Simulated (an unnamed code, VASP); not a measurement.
# Cross-check of Fe (Fe wire along [111], 24 atoms a period) between VASP and the unnamed code, part 2 of 3

Wanted: the spread between two codes on one cell, functional and k mesh. Of the first pair: The structure shown is the start of the unnamed-code relaxation below; VASP solves that cell, so the two are compared at the walk's first step.

VASP 6.6.1 and the unnamed code.

So far: Starting point; the unnamed code: relaxation, PBE.

## (3) VASP: single point, PBE, start cell, pair 1

Level of this step: PBE, spin-polarised from a ferromagnetic start; plane waves and PAW (Fe) (VASP).

The same cell, functional, mesh and smearing now go to VASP, with its own data sets.

Lines of VASP's logs that name or quote its potential files are left out.

INCAR

```
SYSTEM = Fe
PREC = Accurate
ENCUT = 520
EDIFF = 1E-06
NELM = 200
ISMEAR = -1
SIGMA = 0.05
LREAL = .FALSE.
ALGO = Normal
GGA = PE
NBANDS = 167
ISPIN = 2
MAGMOM = 2.67 2.18 2.65 2.36 2.69 2.69 2.39 2.69 2.33 2.33 2.69 2.39 2.69 2.69 2.36 2.37 2.65 2.18 2.65 2.67 2.67 2.67 2.65 2.37
LASPH = .TRUE.
LMAXMIX = 4
LORBIT = 11
LWAVE = .FALSE.
LCHARG = .FALSE.
ISIF = 2
GGA_COMPAT = .FALSE.
KPAR = 4
```

POSCAR

```
Fe
1.0
   16.8060000000      0.0000000000      0.0000000000
    0.0000000000     17.1980000000      0.0000000000
    0.0000000000      0.0000000000      2.4508520000
Fe
24
Direct
    0.3213799833      0.2648738807      0.0000000000
    0.4404512674      0.4664105710      0.0000000000
    0.5595226110      0.2648738807      0.0000000000
    0.6785938950      0.4664105710      0.0000000000
    0.7976651790      0.6679472613      0.0000000000
    0.2023086993      0.6007683452      0.3333332654
    0.3213799833      0.3992316548      0.3333332654
    0.4404512674      0.1976949645      0.3333332654
    0.4404512674      0.6007683452      0.3333332654
    0.5595226110      0.3992316548      0.3333332654
    0.5595226110      0.8023050355      0.3333332654
    0.6785938950      0.6007683452      0.3333332654
    0.7976651790      0.3992316548      0.3333332654
    0.2023086993      0.3320527387      0.6666665307
    0.3213799833      0.5335894290      0.6666665307
    0.4404512674      0.3320527387      0.6666665307
    0.4404512674      0.7351261193      0.6666665307
    0.5595226110      0.5335894290      0.6666665307
    0.6785938950      0.3320527387      0.6666665307
    0.6785938950      0.7351261193      0.6666665307
    0.7976651790      0.5335894290      0.6666665307
    0.2023086993      0.4664105710      0.0000000000
    0.3213799833      0.6679472613      0.0000000000
    0.5595226110      0.6679472613      0.0000000000
```

KPOINTS

```
Automatic mesh
0
Gamma
1 1 33
0 0 0
```

PAW data sets: Fe (PBE family, release 64).

Command:

```sh
$ mpirun -np 4 vasp_std
```

Numbers of over 12 decimals in the logs are rounded to 6 here.

The log of the run:

```text
[banner, memory and clock lines left out]
running    4 mpi-ranks, on    1 nodes
 distrk:  each k-point on    1 cores,    4 groups
 distr:  one band on    1 cores,    1 groups

 POSCAR found type information on POSCAR Fe
 POSCAR found :  1 types and      24 ions
|                                                                             |
|               ----> ADVICE to this user running VASP <----                  |
|                                                                             |
|     You have a (more or less) 'large supercell' and for larger cells it     |
|     might be more efficient to use real-space projection operators.         |
|     Therefore, try LREAL= Auto in the INCAR file.                           |
|     Mind: For very accurate calculation, you might also keep the            |
|     reciprocal projection scheme (i.e. LREAL=.FALSE.).                      |
|                                                                             |

 LDA part: xc-table for (Slater+PW92), standard interpolation
 POSCAR, INCAR and KPOINTS ok, starting setup
 FFT: planning ... GRIDC
 FFT: planning ... GRID_SOFT
 FFT: planning ... GRID
 WAVECAR not read
 entering main loop
       N       E                     dE             d eps       ncg     rms          rms(c)
DAV:   1     0.164256027843E+04    0.16426E+04   -0.75974E+04 11436   0.116E+03
DAV:   2    -0.625743286875E+02   -0.17051E+04   -0.15626E+04 11356   0.289E+02
DAV:   3    -0.200372997566E+03   -0.13780E+03   -0.11521E+03 11808   0.119E+02
DAV:   4    -0.205180419336E+03   -0.48074E+01   -0.47240E+01 12504   0.250E+01
DAV:   5    -0.205252995327E+03   -0.72576E-01   -0.72472E-01 12728   0.264E+00    0.511E+01
DAV:   6    -0.313466731771E+03   -0.10821E+03   -0.17076E+02 15825   0.143E+02    0.148E+02
DAV:   7    -0.202782715617E+03    0.11068E+03   -0.11419E+02 13311   0.989E+01    0.667E+01
DAV:   8    -0.216359947153E+03   -0.13577E+02   -0.67625E+01 14543   0.108E+02    0.920E+01
DAV:   9    -0.183914169141E+03    0.32446E+02   -0.48618E+01 15003   0.734E+01    0.465E+01
DAV:  10    -0.195167117474E+03   -0.11253E+02   -0.35080E+01 13998   0.658E+01    0.617E+01
DAV:  11    -0.178328054592E+03    0.16839E+02   -0.17926E+01 12812   0.460E+01    0.226E+01
DAV:  12    -0.181701419838E+03   -0.33734E+01   -0.71133E+00 15473   0.224E+01    0.222E+01
DAV:  13    -0.181210693180E+03    0.49073E+00   -0.41790E+00 12736   0.231E+01    0.172E+01
DAV:  14    -0.183289677978E+03   -0.20790E+01   -0.42263E+00 16075   0.184E+01    0.185E+01
[...]
DAV:  42    -0.183031175861E+03   -0.12526E-03   -0.38179E-06  9251   0.573E-03    0.429E-03
DAV:  43    -0.183031239875E+03   -0.64014E-04   -0.18668E-06  8786   0.405E-03    0.253E-03
DAV:  44    -0.183031267635E+03   -0.27760E-04   -0.91420E-07  8507   0.244E-03    0.174E-03
DAV:  45    -0.183031283479E+03   -0.15844E-04   -0.53131E-07  8194   0.175E-03    0.159E-03
DAV:  46    -0.183031287786E+03   -0.43071E-05   -0.12834E-07  7766   0.129E-03    0.897E-04
DAV:  47    -0.183031291378E+03   -0.35917E-05   -0.14554E-07  7545   0.653E-04    0.722E-04
DAV:  48    -0.183031292671E+03   -0.12935E-05   -0.70348E-08  7444   0.648E-04    0.531E-04
DAV:  49    -0.183031292756E+03   -0.84865E-07   -0.14413E-08  7188   0.448E-04
   1 F= -.18303129E+03 E0= -.18292112E+03  d E =-.220342E+00  mag=    62.6249
```

Parts of OUTCAR (step 3):

```text
ion  position               nearest neighbor table
   1  0.321  0.265  0.000-   7 2.45  14 2.45  16 2.45   8 2.45  14 2.83  16 2.83   7 2.83   8 2.83

  LATTYP: Found a simple orthorhombic cell.
 ALAT       =     2.4508520000
 B/A-ratio  =     6.8572072079
 C/A-ratio  =     7.0171515865

 Subroutine GETGRP returns: Found  2 space group operations
 (whereof  1 operations were pure point group operations)

The static configuration has the point symmetry C_1 .
 The point group associated with its full space group is S_2 .

 Found     17 irreducible k-points:

   k-points           NKPTS =     17   k-points in BZ     NKDIM =     17   number of bands    NBANDS=    167

   dimension x,y,z NGX =   126 NGY =  128 NGZ =   18
   dimension x,y,z NGXF=   252 NGYF=  256 NGZF=   36

   ENCUT  =  520.0 eV  38.22 Ry    6.18 a.u.  31.25 31.98  4.56*2*pi/ulx,y,z

   NELECT =     192.0000    total number of electrons

 k-points in reciprocal lattice and weights: Automatic mesh
   0.00000000  0.00000000  0.00000000       0.030
   0.00000000  0.00000000  0.03030303       0.061
   0.00000000  0.00000000  0.06060606       0.061
   0.00000000  0.00000000  0.09090909       0.061
   0.00000000  0.00000000  0.12121212       0.061
   0.00000000  0.00000000  0.15151515       0.061
   0.00000000  0.00000000  0.18181818       0.061
   0.00000000  0.00000000  0.21212121       0.061
   0.00000000  0.00000000  0.24242424       0.061
[...]
0.00000000  0.00000000  0.45454545       0.061
   0.00000000  0.00000000  0.48484848       0.061

 average (electrostatic) potential at core
       1 -49.3310       2 -49.2598       3 -49.2914       4 -49.2554       5 -49.4069
       6 -49.3958       7 -49.2578       8 -49.3965       9 -49.2466      10 -49.2466
      11 -49.3965      12 -49.2578      13 -49.3958      14 -49.4069      15 -49.2554
      16 -49.2540      17 -49.2914      18 -49.2598      19 -49.2918      20 -49.3310
      21 -49.3313      22 -49.3313      23 -49.2918      24 -49.2540

 E-fermi :  -0.1987

 spin component 1
 k-point     1 :       0.0000    0.0000    0.0000
  band No.  band energies     occupation
    ...
    132      -0.5434      0.99899
    133      -0.5174      0.99830
    134      -0.3050      0.89331
    135      -0.2416      0.70204
    136      -0.2039      0.52590
    137      -0.0553      0.05374
    138       0.1989      0.00035
    139       0.4952      0.00000
    140       0.5609      0.00000
    141       0.7262      0.00000
    ...

 k-point     2 :       0.0000    0.0000    0.0303
  band No.  band energies     occupation
    ...
    131      -0.5536      0.99917
    132      -0.4937      0.99727
    133      -0.4867      0.99686
    134      -0.2518      0.74307
    135      -0.2030      0.52114
    136      -0.1242      0.18374
    137      -0.0223      0.02849
    138       0.2417      0.00015
    139       0.5980      0.00000
    140       0.6057      0.00000
    ...

 k-point     3 :       0.0000    0.0000    0.0606
  band No.  band energies     occupation
    ...
    130      -0.5520      0.99915
    131      -0.4852      0.99676
    132      -0.4553      0.99412
    133      -0.4204      0.98826
    134      -0.1994      0.50323
    135      -0.0300      0.03308
    136       0.0424      0.00798
    137       0.0902      0.00308
    138       0.3787      0.00001
    139       0.7210      0.00000
    ...

 k-point     4 :       0.0000    0.0000    0.0909
  band No.  band energies     occupation
    ...
    129      -0.5605      0.99928
    130      -0.4065      0.98456
    131      -0.3989      0.98209
    132      -0.3860      0.97689
    133      -0.3637      0.96439
    134      -0.1211      0.17467
    135       0.1698      0.00063
    136       0.2554      0.00011
    137       0.2843      0.00006
    138       0.6009      0.00000
    ...

 k-point     5 :       0.0000    0.0000    0.1212
  band No.  band energies     occupation
    ...
    128      -0.4777      0.99624
    129      -0.4709      0.99569
    130      -0.3608      0.96233
    131      -0.3508      0.95444
    132      -0.3008      0.88513
    133      -0.1770      0.39318
    134       0.0128      0.01433
    135       0.3665      0.00001
    136       0.4962      0.00000
    137       0.5408      0.00000
    ...

 k-point     6 :       0.0000    0.0000    0.1515
  band No.  band energies     occupation
    ...
    127      -0.4444      0.99270
    128      -0.3664      0.96618
    129      -0.3564      0.95905
    130      -0.3194      0.91780
    131      -0.3176      0.91500
    132      -0.1930      0.47118
    133       0.0571      0.00595
    134       0.2017      0.00033
    135       0.5785      0.00000
    136       0.7388      0.00000
    ...

  Total       -3.5991062     -2.6216253     -2.3510219     -0.7321752     -0.0813933     -0.1530722
  in kB       -8.1404020     -5.9295511     -5.3175046     -1.6560225     -0.1840941     -0.3462163
  external PRESSURE =      -6.4624859 kB  Pullay stress =       0.0000000 kB

  energy-cutoff  :      520.00
  volume of cell :      708.37
      direct lattice vectors                 reciprocal lattice vectors
    16.806000000  0.000000000  0.000000000     0.059502559  0.000000000  0.000000000
     0.000000000 17.198000000  0.000000000     0.000000000  0.058146296  0.000000000
     0.000000000  0.000000000  2.450852000     0.000000000  0.000000000  0.408021374

 POSITION                                       TOTAL-FORCE (eV/Angst)
 -----------------------------------------------------------------------------------
      5.40111      4.55530      0.00000        -0.037290     -0.079943     -0.006832
      7.40222      8.02133      0.00000         0.150801      0.089652     -0.012365
      9.40334      4.55530      0.00000        -0.062586     -0.119873     -0.004575
     11.40445      8.02133      0.00000         0.221531     -0.141430      0.009159
     13.40556     11.48736      0.00000        -0.383917     -0.223060      0.135814
      3.40000     10.33201      0.81695         0.381518     -0.193498      0.140703
      5.40111      6.86599      0.81695        -0.246635     -0.140896      0.007587
      7.40222      3.39996      0.81695         0.027330      0.424633      0.139305
      7.40222     10.33201      0.81695        -0.021949      0.036936      0.000535
      9.40334      6.86599      0.81695         0.021949     -0.036936     -0.000535
      9.40334     13.79804      0.81695        -0.027330     -0.424633     -0.139305
     11.40445     10.33201      0.81695         0.246635      0.140896     -0.007587
     13.40556      6.86599      0.81695        -0.381518      0.193498     -0.140703
      3.40000      5.71064      1.63390         0.383917      0.223060     -0.135814
      5.40111      9.17667      1.63390        -0.221531      0.141430     -0.009159
      7.40222      5.71064      1.63390         0.010637     -0.257504     -0.009037
      7.40222     12.64270      1.63390         0.062586      0.119873      0.004575
      9.40334      9.17667      1.63390        -0.150801     -0.089652      0.012365
     11.40445      5.71064      1.63390         0.129382     -0.005164      0.003673
     11.40445     12.64270      1.63390         0.037290      0.079943      0.006832
     13.40556      9.17667      1.63390         0.091628     -0.004355      0.006596
      3.40000      8.02133      0.00000        -0.091628      0.004355     -0.006596
      5.40111     11.48736      0.00000        -0.129382      0.005164     -0.003673
      9.40334     11.48736      0.00000        -0.010637      0.257504      0.009037
 -----------------------------------------------------------------------------------
    total drift:                               -0.000022      0.000001     -0.000001

  FREE ENERGIE OF THE ION-ELECTRON SYSTEM (eV)
  ---------------------------------------------------
  free  energy   TOTEN  =      -183.0312927562 eV

  energy  without entropy=     -182.8109504539  energy(sigma->0) =     -182.92112161

 total charge
# of ion       s       p       d       tot
------------------------------------------
    1        0.472   0.403   6.215   7.091
    2        0.486   0.540   6.249   7.275
    3        0.474   0.403   6.214   7.091
    4        0.483   0.532   6.262   7.277
    5        0.479   0.320   6.215   7.014
    6        0.478   0.319   6.217   7.015
    7        0.484   0.531   6.263   7.277
    8        0.478   0.320   6.216   7.015
    9        0.485   0.536   6.256   7.276
   10        0.485   0.536   6.256   7.276
   11        0.478   0.320   6.216   7.015
   12        0.484   0.531   6.263   7.277
   13        0.478   0.319   6.217   7.015
   14        0.479   0.320   6.215   7.014
   15        0.483   0.532   6.262   7.277
   16        0.484   0.532   6.262   7.277
   17        0.474   0.403   6.214   7.091
   18        0.486   0.540   6.249   7.275
   19        0.474   0.403   6.214   7.091
   20        0.472   0.403   6.215   7.091
   21        0.472   0.403   6.216   7.091
   22        0.472   0.403   6.216   7.091
   23        0.474   0.403   6.214   7.091
   24        0.484   0.532   6.262   7.277
--------------------------------------------------
tot         11.499  10.486 149.595 171.580

 magnetization (x)
# of ion       s       p       d       tot
------------------------------------------
    1       -0.004  -0.021   2.691   2.666
    2       -0.014  -0.059   2.290   2.217
    3       -0.005  -0.022   2.673   2.646
    4       -0.015  -0.059   2.446   2.372
    5        0.010   0.016   2.761   2.787
    6        0.010   0.017   2.756   2.783
    7       -0.015  -0.059   2.462   2.388
    8        0.010   0.018   2.758   2.786
    9       -0.015  -0.057   2.395   2.323
   10       -0.015  -0.057   2.395   2.323
   11        0.010   0.018   2.758   2.786
   12       -0.015  -0.059   2.462   2.388
   13        0.010   0.017   2.756   2.783
   14        0.010   0.016   2.761   2.787
   15       -0.015  -0.059   2.446   2.372
   16       -0.015  -0.059   2.448   2.374
   17       -0.005  -0.022   2.673   2.646
   18       -0.014  -0.059   2.290   2.217
   19       -0.005  -0.022   2.672   2.646
   20       -0.004  -0.021   2.691   2.666
   21       -0.004  -0.021   2.690   2.664
   22       -0.004  -0.021   2.690   2.664
   23       -0.005  -0.022   2.672   2.646
   24       -0.015  -0.059   2.448   2.374
--------------------------------------------------
tot         -0.126  -0.656  62.086  61.304

[... 6 further parts left out ...]
```

## (4) Comparison

Known differences besides the potentials themselves: VASP starts from the moments at which the unnamed code ended; the data sets hold 384 valence electrons in the unnamed code (on its PAW soft_1 files) and 192 in VASP; the cutoff is 420 eV in the unnamed code and 520 eV in VASP. Total energies have different zeros and are not compared.

Forces on 10 of the 24 atoms, those with the largest forces and the largest differences (eV/Å; atoms numbered as in POSCAR):

```tsv
atom	unnamed code x, y, z	VASP x, y, z
Fe4	0.194, -0.132, 0.007	0.222, -0.141, 0.009
Fe5	-0.375, -0.218, 0.145	-0.384, -0.223, 0.136
Fe6	0.375, -0.186, 0.151	0.382, -0.193, 0.141
Fe8	0.030, 0.414, 0.149	0.027, 0.425, 0.139
Fe11	-0.030, -0.414, -0.149	-0.027, -0.425, -0.139
Fe12	0.227, 0.129, -0.005	0.247, 0.141, -0.008
Fe13	-0.375, 0.186, -0.151	-0.382, 0.193, -0.141
Fe14	0.375, 0.218, -0.145	0.384, 0.223, -0.136
Fe15	-0.194, 0.132, -0.007	-0.222, 0.141, -0.009
Fe16	0.017, -0.229, -0.007	0.011, -0.258, -0.009
```

The forces differ by 10 meV/Å r.m.s., which is 6.3 % of the r.m.s. force of 0.160 eV/Å (both taken over all components). Moments aren't recorded for both runs of this pair, so they may hold unlike magnetic states.

## (5) the unnamed code: relaxation, PBE

This run makes the geometry at which the two programs are then compared. The cell compared in this pair holds 706.91 Å³, against 708.37 Å³ for the pair before.

The structure compared here is the end of the unnamed-code relaxation.

This is the run of step 2 again, met here at its other cell.

[end of part 2 of 3]

[Lines on the potential files, build, host, timing and source positions are cut from VASP's logs without a mark.]

[Logs are printed without paths, hosts, clocks, repeated set-up lines and the standing remarks that a program may print on its own settings, such as how far it seeks lower states.]

[Hosts, paths, dates, database ids (printed as entryN), source tags and the programs' standing remarks are cut or masked in the printed files.]

[VASP runs that did not converge can be left out without a line of their own.]
